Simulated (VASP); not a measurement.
Method: LDA (Ceperley-Alder, Perdew-Zunger), VASP's LDA PAW potentials (set 64) (plane waves; VASP).

VASP input:

KPOINTS:
```
Automatic mesh
0
Gamma
5 5 8
0 0 0
```

### INCAR
```
# general
SYSTEM =FeCl4
PREC   =Accurate
ENCUT  =400   # plane-wave cut-off (eV)
LREAL  =.FALSE.   # projection in real space or not
LASPH  =.TRUE.   # aspherical one-centre terms

# electronic loop
EDIFF  =1E-6
NELM   =100   # most electronic steps
ALGO   =Normal
LMAXMIX=4   # l cut-off of mixed one-centre charges

# smearing
ISMEAR =1   # Methfessel-Paxton
SIGMA  =0.1   # width (eV)

# spin
ISPIN  =2

# ions
IBRION =2   # conjugate gradients
NSW    =60
ISIF   =3   # ions, shape and volume
EDIFFG =-0.02   # ionic stop

# output
LWAVE  =.FALSE.
LCHARG =.FALSE.
LORBIT =10
```

### POSCAR
```
FeCl4
1
    3.4345803293    -4.3702112480     0.0000000000
    3.4345803293     4.3702112480     0.0000000000
    0.0000000000     0.0000000000     3.2931154650
Fe Cl
1 4
Direct
  0.5000000000   0.5000000000   0.5000000000
  0.7443125101   0.2556874899   0.5000000000
  0.2556874899   0.7443125101   0.5000000000
  0.2813417223   0.2813417223   0.0000000000
  0.7186582777   0.7186582777   1.0000000000
```

POTCAR, in this order: Fe Cl (LDA.64 set). Program: vasp_std. The INCAR's line for the spin-polarised start is left out here.

The run has a spin-polarised start. Other spin orders were not tried in this run.

**Question.** Predict the energy per atom (σ→0), cell moment, volume per atom, band gap (on the k-mesh).

**Answer.** 
```yaml
energy per atom (σ→0): -4.192 eV/atom
cell_moment: 1.96 μB
band gap (on the k-mesh): none (metal, semimetal or under 0.01 eV)
volume_per_atom: 19.70 Å³/atom
```

OSZICAR:
```
...
DAV:   1    -0.209602339717E+02   -0.23428E-03   -0.59831E-02  4552   0.133E+00    0.171E-01
DAV:   2    -0.209609435069E+02   -0.70954E-03   -0.47745E-03  6672   0.114E+00    0.340E-01
DAV:   3    -0.209602766678E+02    0.66684E-03   -0.14904E-03  6152   0.106E+00    0.822E-02
DAV:   4    -0.209602219127E+02    0.54755E-04   -0.18292E-04  6864   0.197E-01    0.381E-02
DAV:   5    -0.209602146861E+02    0.72265E-05   -0.20009E-05  6600   0.358E-02    0.253E-02
DAV:   6    -0.209602125523E+02    0.21338E-05   -0.34278E-06  5208   0.187E-02    0.755E-03
DAV:   7    -0.209602122698E+02    0.28247E-06   -0.12791E-06  3528   0.813E-03
   5 F= -.20960212E+02 E0= -.20960881E+02  d E =-.319331E-03  mag=     1.9567
```

The structure comes from a computed database's FeCl4 entry (Cmmm); how it stands against other phases isn't given here. This run relaxes it. Symmetry was kept, so distortions that lower it aren't found. The start is the result of an earlier pass.
